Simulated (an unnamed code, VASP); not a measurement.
# Bi in two plane-wave programs, part 2 of 2

Wanted: the spread between two codes on one cell, functional and k mesh. The cell is taken from a series of runs on this material, whose earlier steps may have relaxed, scaled, displaced or heated it; both programs get it as it stands.

VASP 6.6.1 and the unnamed code.

So far: The structure; the unnamed code: zone-centre phonons, LDA.

### Step 3. VASP: zone-centre phonons, LDA

Level of this step: LDA; plane waves and PAW (Bi_d) (VASP).

The same cell, functional (in two slightly different forms) and mesh now go to VASP, with its own data sets.

Lines of VASP's logs that name or quote its potential files are left out.

Contents of INCAR:

```
SYSTEM = Bi
PREC = Accurate
ENCUT = 500
EDIFF = 1E-08
NELM = 120
ISMEAR = 0
SIGMA = 0.01
LREAL = .FALSE.
ALGO = Normal
GGA = PW92
NBANDS = 21
LORBIT = 11
LWAVE = .FALSE.
LCHARG = .FALSE.
ISIF = 2
IBRION = 8
LASPH = .TRUE.
GGA_COMPAT = .FALSE.
EFERMI = MIDGAP
NELMDL = -8
KPAR = 2
```

Contents of POSCAR:

```
Bi
1.0
    4.2064142790      0.0000000000      0.0000000000
   -2.1032071395      3.6428616244      0.0000000000
    0.0000000000      0.0000000000     27.2600000000
Bi
2
Direct
    0.3333333334      0.6666666668      0.3983056464
    0.6666666668      0.3333333334      0.3353700689
```

Contents of KPOINTS:

```
Automatic mesh
0
Gamma
9 9 1
0 0 0
```

PAW data sets: Bi_d (LDA family, release 64).

The run is started by

```sh
> mpirun -np 2 vasp_std
```

Numbers of over 12 decimals in the logs are rounded to 6 here.

The program printed:

```text
[banner, memory and clock lines left out]
running    2 mpi-ranks, on    1 nodes
 distrk:  each k-point on    1 cores,    2 groups
 distr:  one band on    1 cores,    1 groups

 POSCAR found type information on POSCAR Bi
 POSCAR found :  1 types and       2 ions
|                                                                             |
|               ----> ADVICE to this user running VASP <----                  |
|                                                                             |
|     You enforced a specific xc type in the INCAR file but a different       |
|     [... a line on the potential file left out ...]
|     I HOPE YOU KNOW WHAT YOU ARE DOING!                                     |
|                                                                             |

 LDA part: xc-table for (Slater(with rela. corr.)+PW92), standard interpolation
 POSCAR, INCAR and KPOINTS ok, starting setup
 FFT: planning ... GRIDC
 FFT: planning ... GRID_SOFT
 FFT: planning ... GRID
 WAVECAR not read
 entering main loop
       N       E                     dE             d eps       ncg     rms          rms(c)
DAV:   1     0.207800428486E+03    0.20780E+03   -0.13637E+04   720   0.103E+03
DAV:   2     0.803936435514E+01   -0.19976E+03   -0.19676E+03   579   0.283E+02
DAV:   3    -0.806329939005E+01   -0.16103E+02   -0.16040E+02   597   0.100E+02
DAV:   4    -0.865109889765E+01   -0.58780E+00   -0.58752E+00   654   0.197E+01
DAV:   5    -0.867304924848E+01   -0.21950E-01   -0.21950E-01   729   0.366E+00
DAV:   6    -0.867374531082E+01   -0.69606E-03   -0.69606E-03   760   0.588E-01
DAV:   7    -0.867376275014E+01   -0.17439E-04   -0.17439E-04   737   0.711E-02
DAV:   8    -0.867376340209E+01   -0.65194E-06   -0.65174E-06   766   0.120E-02    0.151E+00
DAV:   9    -0.861299906511E+01    0.60764E-01   -0.29809E-02   569   0.111E+00    0.895E-01
DAV:  10    -0.857568135062E+01    0.37318E-01   -0.68482E-02   569   0.156E+00    0.139E-01
DAV:  11    -0.857532402102E+01    0.35733E-03   -0.44041E-03   601   0.449E-01    0.381E-02
DAV:  12    -0.857531695188E+01    0.70691E-05   -0.42216E-04   589   0.131E-01    0.257E-02
DAV:  13    -0.857573622901E+01   -0.41928E-03   -0.53879E-04   534   0.881E-02    0.161E-02
DAV:  14    -0.857586643060E+01   -0.13020E-03   -0.56468E-05   659   0.373E-02    0.110E-02
[...]
DAV:  21    -0.857652123245E+01   -0.10696E-04   -0.43307E-07   546   0.294E-03    0.358E-04
DAV:  22    -0.857652591442E+01   -0.46820E-05   -0.19151E-07   453   0.145E-03    0.366E-04
DAV:  23    -0.857652692292E+01   -0.10085E-05   -0.17165E-08   469   0.937E-04    0.686E-05
DAV:  24    -0.857652735823E+01   -0.43532E-06   -0.88120E-09   433   0.458E-04    0.952E-05
DAV:  25    -0.857652750490E+01   -0.14667E-06   -0.64014E-10   458   0.259E-04    0.286E-05
DAV:  26    -0.857652753922E+01   -0.34317E-07    0.18607E-09   431   0.101E-04    0.880E-06
DAV:  27    -0.857652755062E+01   -0.11397E-07    0.22317E-09   395   0.522E-05    0.625E-06
DAV:  28    -0.857652755391E+01   -0.32978E-08    0.23112E-09   365   0.278E-05
   1 F= -.85765276E+01 E0= -.85765276E+01  d E =0.000000E+00
 Linear response reoptimize wavefunctions to high precision
DAV:   1    -0.857652755484E+01   -0.92859E-09    0.23400E-09   378   0.168E-05
DAV:   2    -0.857652755480E+01    0.40018E-10    0.23508E-09   382   0.746E-06
DAV:   3    -0.857652755482E+01   -0.14552E-10    0.23408E-09   367   0.431E-06
 Linear response DOF=           2
 Linear response progress:
  Degree of freedom:   1/  2
       N       E                     dE             d eps       ncg     rms          rms(c)
RMM:   1    -0.326053302926E+00   -0.32605E+00    0.25026E-01  2295   0.855E+00
RMM:   2    -0.334594259063E+00   -0.85410E-02   -0.24669E-02  2949   0.120E+00    0.418E-02
RMM:   3    -0.334835853865E+00   -0.24159E-03   -0.18791E-03  3126   0.337E-01    0.251E-02
RMM:   4    -0.334762119785E+00    0.73734E-04   -0.16384E-04  3197   0.109E-01    0.555E-03
RMM:   5    -0.334787522536E+00   -0.25403E-04   -0.19792E-05  3037   0.320E-02    0.236E-03
RMM:   6    -0.334804581710E+00   -0.17059E-04   -0.56295E-06  3295   0.150E-02    0.834E-04
RMM:   7    -0.334807308396E+00   -0.27267E-05   -0.11460E-06  3406   0.568E-03    0.512E-04
RMM:   8    -0.334807657392E+00   -0.34900E-06   -0.10015E-06  3363   0.200E-03    0.158E-04
RMM:   9    -0.334805760499E+00    0.18969E-05   -0.96399E-07  3326   0.729E-04    0.436E-05
RMM:  10    -0.334805402065E+00    0.35843E-06   -0.15448E-07  3381   0.320E-04    0.187E-05
RMM:  11    -0.334805634721E+00   -0.23266E-06   -0.41752E-07  3290   0.153E-04    0.525E-06
RMM:  12    -0.334805652493E+00   -0.17772E-07   -0.18886E-07  3361   0.833E-05    0.245E-06
RMM:  13    -0.334805637629E+00    0.14864E-07   -0.71009E-08  3482   0.468E-05    0.130E-06
RMM:  14    -0.334805658322E+00   -0.20693E-07   -0.46185E-08  3343   0.265E-05    0.482E-07
RMM:  15    -0.334805664452E+00   -0.61301E-08   -0.29978E-08  3106   0.135E-05    0.237E-07
 first order change of Fermi-energy   0.84025E+00
 force on displaced ion       1 direction 1 :  -5.475  -0.000  -0.000
 Linear response progress:
  Degree of freedom:   2/  2
       N       E                     dE             d eps       ncg     rms          rms(c)
RMM:   1    -0.367761681872E+00   -0.36776E+00    0.27261E-01   669   0.859E+00
RMM:   2    -0.377214533290E+00   -0.94529E-02   -0.25033E-02   865   0.122E+00    0.563E-02
RMM:   3    -0.377234244813E+00   -0.19712E-04   -0.18930E-03   921   0.350E-01    0.316E-02
RMM:   4    -0.377064134346E+00    0.17011E-03   -0.24788E-04   919   0.133E-01    0.125E-02
RMM:   5    -0.377055758264E+00    0.83761E-05   -0.36313E-05   961   0.468E-02    0.545E-03
RMM:   6    -0.377094972264E+00   -0.39214E-04   -0.59567E-06   961   0.172E-02    0.159E-03
RMM:   7    -0.377111644743E+00   -0.16672E-04   -0.14518E-06   990   0.764E-03    0.882E-04
RMM:   8    -0.377126660667E+00   -0.15016E-04   -0.59214E-07   810   0.425E-03    0.426E-04
RMM:   9    -0.377134425437E+00   -0.77648E-05   -0.28928E-07   932   0.249E-03    0.321E-04
RMM:  10    -0.377140529065E+00   -0.61036E-05   -0.22016E-07   827   0.159E-03    0.143E-04
RMM:  11    -0.377143522428E+00   -0.29934E-05   -0.18579E-07   978   0.949E-04    0.102E-04
RMM:  12    -0.377144490959E+00   -0.96853E-06   -0.24653E-09   850   0.561E-04    0.549E-05
RMM:  13    -0.377145052052E+00   -0.56109E-06   -0.11933E-07   972   0.322E-04    0.373E-05
RMM:  14    -0.377145314722E+00   -0.26267E-06   -0.47949E-08   883   0.223E-04    0.204E-05
RMM:  15    -0.377145523930E+00   -0.20921E-06   -0.52831E-08   888   0.121E-04    0.141E-05
RMM:  16    -0.377145735276E+00   -0.21135E-06   -0.45896E-09   966   0.106E-04    0.793E-06
RMM:  17    -0.377145779691E+00   -0.44415E-07    0.39605E-09   872   0.582E-05    0.438E-06
RMM:  18    -0.377145741205E+00    0.38486E-07    0.68967E-09   994   0.411E-05    0.196E-06
RMM:  19    -0.377145755075E+00   -0.13869E-07    0.78176E-10   964   0.193E-05    0.120E-06
RMM:  20    -0.377145755408E+00   -0.33322E-09    0.80129E-10   971   0.133E-05    0.588E-07
 first order change of Fermi-energy   0.25581E+01
 force on displaced ion       1 direction 3 :   0.000   0.000  -8.482
 Linear response finished
```

From OUTCAR (step 3):

```text
ion  position               nearest neighbor table
   1  0.333  0.667  0.398-   2 2.97   2 2.97   2 2.97
   2  0.667  0.333  0.335-   1 2.97   1 2.97   1 2.97

  LATTYP: Found a hexagonal cell.
 ALAT       =     4.2064142790
 C/A-ratio  =     6.4805789901

 Subroutine GETGRP returns: Found 12 space group operations
 (whereof  6 operations were pure point group operations)

The static configuration has the point symmetry C_3v.
 The point group associated with its full space group is D_3d.

 Found     12 irreducible k-points:

   k-points           NKPTS =     12   k-points in BZ     NKDIM =     12   number of bands    NBANDS=     21

   dimension x,y,z NGX =    32 NGY =   32 NGZ =  200
   dimension x,y,z NGXF=    64 NGYF=   64 NGZF=  400

   ENCUT  =  500.0 eV  36.75 Ry    6.06 a.u.   7.67  7.67 49.70*2*pi/ulx,y,z

   NELECT =      30.0000    total number of electrons

 k-points in reciprocal lattice and weights: Automatic mesh
   0.00000000  0.00000000  0.00000000       0.012
   0.11111111  0.00000000  0.00000000       0.074
   0.22222222  0.00000000  0.00000000       0.074
   0.33333333  0.00000000  0.00000000       0.074
   0.44444444  0.00000000  0.00000000       0.074
   0.11111111  0.11111111  0.00000000       0.074
   0.22222222  0.11111111  0.00000000       0.148
   0.33333333  0.11111111  0.00000000       0.148
   0.44444444  0.11111111  0.00000000       0.074
   0.22222222  0.22222222  0.00000000       0.074
   0.33333333  0.22222222  0.00000000       0.148
   0.33333333  0.33333333  0.00000000       0.025

 average (electrostatic) potential at core
       1-113.2423       2-113.2423

  Total        0.0346485      0.0346485      0.0527936      0.0000000      0.0000000      0.0000000
  in kB        0.1328966      0.1328966      0.2024938      0.0000000      0.0000000      0.0000000
  external PRESSURE =       0.1560957 kB  Pullay stress =       0.0000000 kB

  energy-cutoff  :      500.00
  volume of cell :      417.72
      direct lattice vectors                 reciprocal lattice vectors
     4.206414279  0.000000000  0.000000000     0.237732171  0.137254733  0.000000000
    -2.103207139  3.642861624  0.000000000     0.000000000  0.274509466  0.000000000
     0.000000000  0.000000000 27.260000000     0.000000000  0.000000000  0.036683786

 POSITION                                       TOTAL-FORCE (eV/Angst)
 -----------------------------------------------------------------------------------
      0.00000      2.42857     10.85781         0.000000      0.000000      0.046736
      2.10321      1.21429      9.14219        -0.000000      0.000000     -0.046736
 -----------------------------------------------------------------------------------
    total drift:                               -0.000000     -0.000001      0.000153

 Eigenvectors and eigenvalues of the dynamical matrix
 ----------------------------------------------------

   1 f  =    4.453999 THz    27.985302 2PiTHz  148.569420 cm-1    18.420252 meV
             X         Y         Z           dx          dy          dz
      0.000000  2.428574 10.857812    -0.000000    0.000000    0.707107
      2.103207  1.214287  9.142188     0.000000    0.000000   -0.707107

   2 f  =    3.578438 THz    22.483990 2PiTHz  119.363846 cm-1    14.799224 meV
             X         Y         Z           dx          dy          dz
      0.000000  2.428574 10.857812    -0.707107    0.000004   -0.000000
      2.103207  1.214287  9.142188     0.707107   -0.000004   -0.000000

   3 f  =    3.578438 THz    22.483990 2PiTHz  119.363846 cm-1    14.799224 meV
             X         Y         Z           dx          dy          dz
      0.000000  2.428574 10.857812    -0.000004   -0.707107    0.000000
      2.103207  1.214287  9.142188     0.000004    0.707107    0.000000

   4 f  =    0.000000 THz     0.000000 2PiTHz    0.000003 cm-1     0.000000 meV
             X         Y         Z           dx          dy          dz
      0.000000  2.428574 10.857812    -0.106016   -0.572507   -0.401243
      2.103207  1.214287  9.142188    -0.106016   -0.572507   -0.401243

   5 f  =    0.000000 THz     0.000000 2PiTHz    0.000001 cm-1     0.000000 meV
             X         Y         Z           dx          dy          dz
      0.000000  2.428574 10.857812     0.179225    0.370012   -0.575300
      2.103207  1.214287  9.142188     0.179225    0.370012   -0.575300

   6 f/i=    0.000000 THz     0.000000 2PiTHz    0.000001 cm-1     0.000000 meV
             X         Y         Z           dx          dy          dz
      0.000000  2.428574 10.857812     0.675751   -0.187955    0.089634
      2.103207  1.214287  9.142188     0.675751   -0.187955    0.089634

 ELASTIC MODULI CONTR FROM IONIC RELAXATION (kBar)
 Direction    XX          YY          ZZ          XY          YZ          ZX
 --------------------------------------------------------------------------------
 XX         -37.8266    -14.0956    -49.3331     -0.0000    -25.5811     -0.0000
 YY         -14.0956    -37.8266    -49.3331      0.0000     25.5811      0.0000
 ZZ         -49.3331    -49.3331    -93.7463     -0.0000      0.0000     -0.0000
 XY          -0.0000      0.0000     -0.0000    -11.8655     -0.0000    -26.5139
 YZ         -25.5811     25.5811      0.0000     -0.0000    -55.1508     -0.0000
 ZX          -0.0000      0.0000     -0.0000    -26.5139     -0.0000    -59.2461
 --------------------------------------------------------------------------------
```

### Step 4. Side by side

Known differences besides the potentials themselves: fixed occupations in the unnamed code, narrow Gaussian smearing in VASP; the unnamed code cuts the interaction across the vacuum, VASP repeats the sheet without a dipole correction; VASP's run holds the zone centre alone; the cutoff is 420 eV in the unnamed code and 500 eV in VASP; VASP's log shows a relativistic correction to its local exchange, the unnamed code's none. Total energies have different zeros and are not compared.

Both answers:

| quantity | unnamed code | VASP | difference |
| --- | --- | --- | --- |
| optical mode 1 to 2 (cm⁻¹) | 118.9 | 119.4 | -0.37 % |
| optical mode 3 (cm⁻¹) | 147.7 | 148.6 | -0.57 % |

Modes are paired by rising frequency, not by their patterns, so a pair may set unlike modes beside each other; they are those without the splitting of longitudinal modes. Where the cell holds vacuum, a pressure given here is an average over it and none of the material.

### Step 5. Outcome

```yaml
r_m_s_difference_of_the_optical_zone_centre_modes_each_program_s_sorted_by_frequency_zone_centre_phonons_lda: 0.61 cm⁻¹
difference_in_optical_mode_3_zone_centre_phonons_lda: -0.6 %
```

What this shows: The r.m.s. difference of the optical zone-centre modes, each program's sorted by frequency is 0.61 cm⁻¹ (zone-centre phonons, LDA). Among the rows given in per cent, the largest difference of the zone-centre phonons, LDA pair is in optical mode 3, -0.6 %. How closely two codes agree says nothing of how well the functional describes the real material.

[Lines on the potential files, build, host, timing and source positions are cut from VASP's logs without a mark.]

[Logs are printed without paths, hosts, clocks, repeated set-up lines and the standing remarks that a program may print on its own settings, such as how far it seeks lower states.]

[Hosts, paths, dates, database ids (printed as entryN), source tags and the programs' standing remarks are cut or masked in the printed files.]

[VASP runs that did not converge can be left out without a line of their own.]
